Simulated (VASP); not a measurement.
## LaP in VASP 6.6.1, single-point calculation

INCAR

```
EDIFF = 1E-7
LCHARG = .FALSE.
NELM = 71
MAGMOM = 0.5 0.5
ISMEAR = -1
PREC = Accurate
ENCUT = 520
METAGGA = R2SCAN
ISIF = 2
SIGMA = 0.02
ISPIN = 2
IBRION = -1
NSW = 0
LWAVE = .FALSE.
ALGO = Normal
NBANDS = 10
LASPH = .TRUE.
LREAL = .FALSE.
```

KPOINTS

```
KPOINTS created by Atomic Simulation Environment
0
Gamma
8 8 8
0 0 0
```

POSCAR

```
La P
 1.0000000000000000
     0.0000000000000000    3.0374441023420737    3.0374441023420737
     3.0374441023420737    0.0000000000000000    3.0374441023420737
     3.0374441023420737    3.0374441023420737    0.0000000000000000
 La  P
   1   1
Cartesian
 -0.0000000000000000 -0.0000000000000000  0.0000000000000000
  3.0374441023420737  3.0374441023420737  3.0374441023420737
```

The recommended PBE PAW datasets give the neutral cell 16 valence electrons.

Command

```
mpirun -np 1 vasp_std
```

OSZICAR

```
N       E                     dE             d eps       ncg     rms          rms(c)
DAV:   1     0.117668369337E+03    0.11767E+03   -0.58849E+03  1160   0.201E+03
DAV:   2    -0.320879851061E+02   -0.14976E+03   -0.14826E+03  1904   0.287E+02
DAV:   3    -0.455497621066E+02   -0.13462E+02   -0.13268E+02  1640   0.131E+02
DAV:   4    -0.464608360226E+02   -0.91107E+00   -0.90215E+00  2178   0.343E+01
DAV:   5    -0.465054626965E+02   -0.44627E-01   -0.44465E-01  1650   0.600E+00    0.508E+00
DAV:   6    -0.423305374355E+02    0.41749E+01   -0.16001E+00  1768   0.126E+01    0.355E+00
DAV:   7    -0.423663585242E+02   -0.35821E-01   -0.76294E-01  2072   0.773E+00    0.191E+00
DAV:   8    -0.423723728646E+02   -0.60143E-02   -0.91102E-02  1732   0.351E+00    0.109E+00
DAV:   9    -0.423804544637E+02   -0.80816E-02   -0.32962E-02  1962   0.245E+00    0.648E-01
DAV:  10    -0.423771215527E+02    0.33329E-02   -0.45214E-03  1986   0.892E-01    0.209E-01
...
DAV:  63    -0.423776617962E+02   -0.21600E-03   -0.66191E-04  1754   0.289E-01    0.403E-02
DAV:  64    -0.423790193292E+02   -0.13575E-02   -0.63068E-03  1506   0.650E-01    0.111E-01
DAV:  65    -0.423849643626E+02   -0.59450E-02   -0.21318E-02  1732   0.120E+00    0.237E-01
DAV:  66    -0.423836052424E+02    0.13591E-02   -0.17756E-03  1638   0.431E-01    0.227E-01
DAV:  67    -0.423856799050E+02   -0.20747E-02   -0.12985E-03  2006   0.308E-01    0.259E-01
DAV:  68    -0.423859568089E+02   -0.27690E-03   -0.12550E-04  1938   0.959E-02    0.265E-01
DAV:  69    -0.423853491968E+02    0.60761E-03   -0.82493E-05  1202   0.973E-02    0.258E-01
DAV:  70    -0.423873996678E+02   -0.20505E-02   -0.99273E-04  1516   0.303E-01    0.283E-01
DAV:  71    -0.423856736674E+02    0.17260E-02   -0.67703E-04  1324   0.285E-01
   1 F= -.42385674E+02 E0= -.42385606E+02  d E =-.136235E-03  mag=     0.0001
```

Standard output (part)

```
POSCAR found type information on POSCAR LaP
 POSCAR found :  2 types and       2 ions
 LDA part: xc-table for (None), standard interpolation
 POSCAR, INCAR and KPOINTS ok, starting setup
 WAVECAR not read
 entering main loop
|     The electronic self-consistency was not achieved in the given           |
|     number of steps (NELM). The forces and other quantities evaluated       |
|     might not be reliable so examine the results carefully. If you find     |
|     spurious results, we suggest increasing NELM, if you were close to      |
|     convergence or switching to a different ALGO or adjusting the           |
|     density mixing parameters otherwise.                                    |
```

It didn't converge.

The run took about 6.1 min on one core of a shared host (Intel Xeon Platinum 8488C) and held 0.24 GiB at most.
